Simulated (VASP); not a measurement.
# LuSeF (R-3m) in VASP: single point with r2SCAN

Aim: the single point of LuSeF with r2SCAN.

Program: VASP 6.6.1. These are calculated values, not measurements. Logs are shortened: lines on timing, memory, paths and dates and some standing lists are left out, and cuts for length are marked.

## Step 1: The cell of the first run

It takes space group R-3m (No. 166, trigonal). Conventional cell: a = 4.108 Å, b = 4.108 Å, c = 25.458 Å, α = 90.00°, β = 90.00°, γ = 120.00°. Within 3.7 Å of Se (site symmetry 3m) lie 4 Lu at 2.77 to 2.79 Å and 6 F at 3.64 to 3.66 Å. Within 3.1 Å of Lu (site symmetry -3m) lie 6 F at 2.37 Å and 2 Se at 2.77 Å. Within 3.7 Å of Lu (site symmetry -3m) lie 6 Se at 2.79 Å. Within 3.1 Å of F (site symmetry 3m) lie 3 Lu at 2.37 Å and 3 F at 2.37 Å.

## Step 2: Single point, r2SCAN

Input file POSCAR:

```
LuSeF
1.0
    4.1084340000      0.0000000000      0.0000000000
   -2.0542170000      3.5580140000      0.0000000000
   -2.0542170000      1.1860050000      8.4861080000
Se Lu F
2 2 2
Direct
    0.3911000000      0.6089000000      0.1733000000
    0.6089000000      0.3911000000      0.8267000000
    0.5000000000      0.5000000000      0.5000000000
    0.0000000000      0.0000000000      0.0000000000
    0.1673000000      0.8327000000      0.5019000000
    0.8327000000      0.1673000000      0.4981000000
```

Input file INCAR.step1:

```
PREC     = Accurate       # precision mode
ENCUT    = 520            # plane-wave cutoff, eV
ISMEAR   = 0              # smearing method
SIGMA    = 0.0655         # smearing width, eV
LREAL    = F              # projectors in reciprocal space
LASPH    = T              # aspherical terms in the spheres
NELM     = 100            # most SCF steps
NBANDS   = 47             # bands
GGA      = PE             # functional
ALGO     = Normal         # electronic algorithm
EDIFF    = 1E-4           # SCF threshold, eV
LWAVE    = T              # write WAVECAR
LCHARG   = F              # write CHGCAR
```

Input file INCAR.step2:

```
PREC     = Accurate       # precision mode
ENCUT    = 520            # plane-wave cutoff, eV
EDIFF    = 1E-6           # SCF threshold, eV
ISMEAR   = 0              # smearing method
SIGMA    = 0.0655         # smearing width, eV
LREAL    = F              # projectors in reciprocal space
LASPH    = T              # aspherical terms in the spheres
NELM     = 100            # most SCF steps
ALGO     = Normal         # electronic algorithm
ISIF     = 2              # what is computed and relaxed
LWAVE    = F              # write WAVECAR
LCHARG   = F              # write CHGCAR
METAGGA  = R2SCAN         # meta-GGA
LMIXTAU  = T            
NBANDS   = 47             # bands
ISTART   = 1
```

Input file KPOINTS:

```
regular mesh
0
Gamma
  5 5 5
```

Potentials or basis: VASP PAW PBE potentials, release 64 (Se, Lu, F).

Command:

```console
$ cat potpaw_PBE.64/Se/POTCAR potpaw_PBE.64/Lu/POTCAR potpaw_PBE.64/F/POTCAR > POTCAR
$ cp INCAR.step1 INCAR
$ mpirun -np 1 vasp_std > vasp.out
$ cp INCAR.step2 INCAR
$ mpirun -np 1 vasp_std > vasp.out
```

OUTCAR:

```text
PREC = Accurate
   ENCUT = 520
   EDIFF = 1E-6
   ISMEAR = 0
   LREAL = F
   LASPH = T
   NELM = 100
   ISIF = 2
   METAGGA = R2SCAN
   ISTART = 1

 ion  position               nearest neighbor table
   1  0.391  0.609  0.173-   3 2.77   4 2.79   4 2.79   4 2.79
   2  0.609  0.391  0.827-   3 2.77   4 2.79   4 2.79   4 2.79
   3  0.500  0.500  0.500-   5 2.37   6 2.37   6 2.37   5 2.37   5 2.37   6 2.37   1 2.77   2 2.77

   4  0.000  0.000  0.000-   2 2.79   1 2.79   2 2.79   1 2.79   2 2.79   1 2.79
   5  0.167  0.833  0.502-   3 2.37   3 2.37   3 2.37
   6  0.833  0.167  0.498-   3 2.37   3 2.37   3 2.37

  LATTYP: Found a trigonal (rhomboedric) cell.
 ALAT       =     8.8113821665
 COS(alpha) =     0.8912984720

  Lattice vectors:

 A1 = (   0.0000000000,  -2.3720090000,   8.4861080000)
 A2 = (   2.0542170000,   1.1860050000,   8.4861080000)
 A3 = (  -2.0542170000,   1.1860050000,   8.4861080000)

Analysis of symmetry for initial positions (statically):
=====================================================================
 Subroutine PRICEL returns:
 Original cell was already a primitive cell.

 Routine SETGRP: Setting up the symmetry group for a
 trigonal (rhombohedral) supercell.

 Subroutine GETGRP returns: Found 12 space group operations
 (whereof 12 operations were pure point group operations)
 out of a pool of 12 trial point group operations.

The static configuration has the point symmetry D_3d.

Analysis of symmetry for dynamics (positions and initial velocities):
=====================================================================
 Subroutine PRICEL returns:
 Original cell was already a primitive cell.

 Routine SETGRP: Setting up the symmetry group for a
 trigonal (rhombohedral) supercell.

 Subroutine GETGRP returns: Found 12 space group operations
 (whereof 12 operations were pure point group operations)
 out of a pool of 12 trial point group operations.

The dynamic configuration has the point symmetry D_3d.

 Subroutine INISYM returns: Found 12 space group operations
 (whereof 12 operations are pure point group operations),
 and found     1 'primitive' translations

----------------------------------------------------------------------------------------

                                     Primitive cell

  volume of cell :     124.0488

  direct lattice vectors                    reciprocal lattice vectors
     4.108434000  0.000000000  0.000000000     0.243401744  0.140527834  0.039279878
    -2.054217000  3.558014000  0.000000000     0.000000000  0.281055668 -0.039279895
    -2.054217000  1.186005000  8.486108000     0.000000000  0.000000000  0.117839650

  length of vectors
     4.108434000  4.108439011  8.811381522     0.283787579  0.283787241  0.117839650

  position of ions in fractional coordinates (direct lattice)
     0.391100000  0.608900000  0.173300000
     0.608900000  0.391100000  0.826700000
     0.500000000  0.500000000  0.500000000
     0.000000000  0.000000000  0.000000000
     0.167300000  0.832700000  0.501900000
     0.832700000  0.167300000  0.498100000

  ion indices of the primitive-cell ions
   primitive index   ion index
                 1           1
                 2           2
                 3           3
                 4           4
                 5           5
                 6           6

----------------------------------------------------------------------------------------

 KPOINTS: regular mesh

Automatic generation of k-mesh.
 Grid dimensions read from file:
 generate k-points for:    5    5    5

 Generating k-lattice:

  Cartesian coordinates                     Fractional coordinates (reciprocal lattice)
     0.048680349  0.028105567  0.007855976     0.200000000  0.000000000 -0.000000000
     0.000000000  0.056211134 -0.007855979     0.000000000  0.200000000  0.000000000
     0.000000000  0.000000000  0.023567930     0.000000000  0.000000000  0.200000000

  Length of vectors
     0.056757516  0.056757448  0.023567930

  Shift w.r.t. Gamma in fractional coordinates (k-lattice)
     0.000000000  0.000000000  0.000000000

 Subroutine IBZKPT returns following result:
 ===========================================

 Found     19 irreducible k-points:

 Following reciprocal coordinates:
            Coordinates               Weight
  0.000000  0.000000  0.000000      1.000000
  0.200000  0.000000  0.000000      6.000000
  0.400000  0.000000 -0.000000      6.000000
  0.200000  0.200000 -0.000000      6.000000
  0.400000  0.200000 -0.000000     12.000000
 -0.400000  0.200000  0.000000     12.000000
[... 11 lines left out ...]
  0.000000  0.000000  0.400000      2.000000
  0.200000  0.000000  0.400000      6.000000
   k-points           NKPTS =     19   k-points in BZ     NKDIM =     19   number of bands    NBANDS=     47
   number of dos      NEDOS =    301   number of ions     NIONS =      6
   total plane-waves  NPLWV =  71680
   dimension x,y,z NGX =    32 NGY =   32 NGZ =   70
   dimension x,y,z NGXF=    64 NGYF=   64 NGZF=  140
   ions per type =               2   2   2
   NGX,Y,Z   is equivalent  to a cutoff of  12.95, 12.95, 13.21 a.u.
   NGXF,Y,Z  is equivalent  to a cutoff of  25.90, 25.90, 26.41 a.u.
 SYSTEM =  unknown system
   PREC   = accura    normal or accurate (medium, high low for compatibility)
   ISTART =      1    job   : 0-new  1-cont  2-samecut
   ICHARG =      0    charge: 1-file 2-atom 10-const
   ISPIN  =      1    spin polarized calculation?
   LNONCOLLINEAR =      F non collinear calculations
   LSORBIT =      F    spin-orbit coupling
   LASPH  =      T    aspherical Exc in radial PAW
   ENCUT  =  520.0 eV  38.22 Ry    6.18 a.u.   7.64  7.64 16.38*2*pi/ulx,y,z
   NELM   =    100;   NELMIN=  2; NELMDL=  0     # of ELM steps
   EDIFF  = 0.1E-05   stopping-criterion for ELM
   LREAL  =      F    real-space projection
   EDIFFG = 0.1E-04   stopping-criterion for IOM
   NSW    =      0    number of steps for IOM
   IBRION =     -1    ionic relax: 0-MD 1-quasi-New 2-CG
   NFREE  =      0    steps in history (QN), initial steepest desc. (CG)
   ISIF   =      2    stress and relaxation
   ISYM   =      2    0-nonsym 1-usesym 2-fastsym
   POTIM  = 0.5000    time-step for ionic-motion
   TEBEG  =    0.0;   TEEND  =   0.0 temperature during run
   PSTRESS=    0.0 pullay stress
   NELECT =      76.0000    total number of electrons
   NUPDOWN=      -1.0000    fix difference up-down
   EMIN   =  10.00;   EMAX   =-10.00  energy-range for DOS
   EFERMI =   0.00;   METHOD = LEGACY
   ISMEAR =     0;   SIGMA  =   0.07  broadening in eV -4-tet -1-fermi 0-gaus
   EFERMI_NEDOS =   21; number of points for ismear=-14 and -15
   IALGO  =     38    algorithm
   IMIX   =      4    mixing-type and parameters
     AMIX     =   0.40;   BMIX     =  1.00
     AMIX_MAG =   1.60;   BMIX_MAG =  1.00
  volume/ion in A,a.u.               =      20.67       139.52
  Fermi-wavevector in a.u.,A,eV,Ry     =   1.390428  2.627528 26.304010  1.933290
  Thomas-Fermi vector in A             =   2.514364
   LORBIT       =      0    0 simple, 1 ext, 2 COOP (PROOUT), +10 PAW based schemes
   METAGGA = R2SCAN    functional components
   LHFCALC =     F    Hartree Fock is set to
   AEXX    =    0.0000 exact exchange contribution
   IVDW    =     0    specifies the selected vdW correction
   LEPSILON=     F    determine dielectric tensor
   LRPA    =     F    only Hartree local field effects (RPA)
 non-spin polarized calculation
 Gauss-broadening in eV      SIGMA  =   0.07
  energy-cutoff  :      520.00
  volume of cell :      124.05
 maximum number of plane-waves:      3370
   NGX = 15   NGY = 15   NGZ = 33

 number of electron      76.0000007 magnetization

 Free energy of the ion-electron system (eV)
  ---------------------------------------------------
  ext. energy  EPLUGINS =         0.00000000
  ---------------------------------------------------
  free energy    TOTEN  =      -129.31299205 eV

  energy without entropy =     -129.31299205  energy(sigma->0) =     -129.31299205

 E-fermi :   1.8125     XC(G=0): -10.4906

 val. band max:        1.4441759640   @ k =   0.0000   0.0000   0.0000
 cond. band min:       4.0421584813   @ k =  -0.4000   0.4000   0.0000
 fundamental gap:      2.5979825173
 Fermi energy:         1.8125256955

 k-point     1 :       0.0000    0.0000    0.0000
  band No.  band energies     occupation
      1     -55.8660      2.00000
      2     -55.7049      2.00000
      3     -25.9389      2.00000
      4     -25.7845      2.00000
      5     -25.7840      2.00000
      6     -25.7471      2.00000
[... 39 lines left out ...]
     46       8.1082      0.00000
     47       9.0051      0.00000

 k-point     2 :       0.2000    0.0000    0.0000
  band No.  band energies     occupation
      1     -55.8651      2.00000
      2     -55.7043      2.00000
      3     -25.9841      2.00000
      4     -25.9356      2.00000
      5     -25.7935      2.00000
      6     -25.7405      2.00000
[... 39 lines left out ...]
     46       8.2781      0.00000
     47       8.5214      0.00000

 k-point     3 :       0.4000    0.0000   -0.0000
  band No.  band energies     occupation
      1     -55.8637      2.00000
      2     -55.7032      2.00000
      3     -26.2331      2.00000
      4     -25.9303      2.00000
      5     -25.8083      2.00000
      6     -25.7676      2.00000
[... 39 lines left out ...]
     46       8.1886      0.00000
     47       8.3151      0.00000

 k-point     4 :       0.2000    0.2000   -0.0000
  band No.  band energies     occupation
      1     -55.8640      2.00000
      2     -55.7034      2.00000
      3     -26.1423      2.00000
      4     -25.9314      2.00000
      5     -25.8646      2.00000
      6     -25.7487      2.00000
[... 689 lines left out ...]
     46       8.3988      0.00000
     47       8.5721      0.00000

 k-point    18 :       0.0000    0.0000    0.4000
  band No.  band energies     occupation
      1     -55.8660      2.00000
      2     -55.7049      2.00000
      3     -25.9379      2.00000
      4     -25.7844      2.00000
      5     -25.7840      2.00000
      6     -25.7482      2.00000
[... 39 lines left out ...]
     46       8.0743      0.00000
     47       8.1737      0.00000

 k-point    19 :       0.2000    0.0000    0.4000
  band No.  band energies     occupation
      1     -55.8651      2.00000
      2     -55.7043      2.00000
      3     -25.9842      2.00000
      4     -25.9350      2.00000
      5     -25.7935      2.00000
      6     -25.7412      2.00000
[... 39 lines left out ...]
     46       7.9161      0.00000
     47       8.6194      0.00000

------------------------ aborting loop because EDIFF is reached ----------------------------------------

  FORCE on cell =-STRESS in cart. coord.  units (eV):
  Direction    XX          YY          ZZ          XY          YZ          ZX
  --------------------------------------------------------------------------------------
  -------------------------------------------------------------------------------------
  Total       -2.9645944     -2.9646040      1.8118738      0.0000000      0.0000001      0.0000000
  in kB      -38.2898212    -38.2899457     23.4016244      0.0000000      0.0000009      0.0000000
  external PRESSURE =     -17.7260475 kB  Pullay stress =       0.0000000 kB

 VOLUME and BASIS-vectors are now :
 -----------------------------------------------------------------------------
  energy-cutoff  :      520.00
  volume of cell :      124.05
      direct lattice vectors                 reciprocal lattice vectors
     4.108434000  0.000000000  0.000000000     0.243401744  0.140527834  0.039279878
    -2.054217000  3.558014000  0.000000000     0.000000000  0.281055668 -0.039279895
    -2.054217000  1.186005000  8.486108000     0.000000000  0.000000000  0.117839650

 POSITION                                       TOTAL-FORCE (eV/Angst)
 -----------------------------------------------------------------------------------
      0.00000      2.37201      1.47064         0.000000      0.000000      0.117756
     -0.00000      2.37201      7.01547         0.000000     -0.000000     -0.117756
      0.00000      2.37201      4.24305        -0.000000      0.000000     -0.000000
      0.00000      0.00000      0.00000        -0.000000      0.000000     -0.000000
     -2.05422      3.55801      4.25918        -0.000000      0.000000      0.007622
      2.05422      1.18600      4.22693        -0.000000     -0.000000     -0.007622
 -----------------------------------------------------------------------------------
    total drift:                                0.000000      0.000000     -0.000000

  FREE ENERGIE OF THE ION-ELECTRON SYSTEM (eV)
  ---------------------------------------------------
  free  energy   TOTEN  =      -129.3129920550 eV

  energy  without entropy=     -129.3129920550  energy(sigma->0) =     -129.31299205
```

Run time: 14 min. Hardware: 1 thread of Oxide Virtual Turin-like, shared host; peak memory 0.31 GiB.

What came out:

| Item | Value |
| --- | --- |
| Free energy | -129.3130 eV |
| Pressure | -1.8 GPa |
| Largest force | 0.118 eV/Å |
| Band gap on the k mesh | 2.60 eV, indirect (least direct gap 3.53 eV) |

Forces on the atoms (eV/Å):
```
Se   0.000  0.000  0.118
Se   0.000  0.000 -0.118
Lu   0.000  0.000  0.000
Lu   0.000  0.000  0.000
F    0.000  0.000  0.008
F    0.000  0.000 -0.008
```

Caveat: the PAW data sets were made with another functional, which shifts forces and pressure a little; spin-orbit coupling is left out, which moves the levels of the heavy elements.
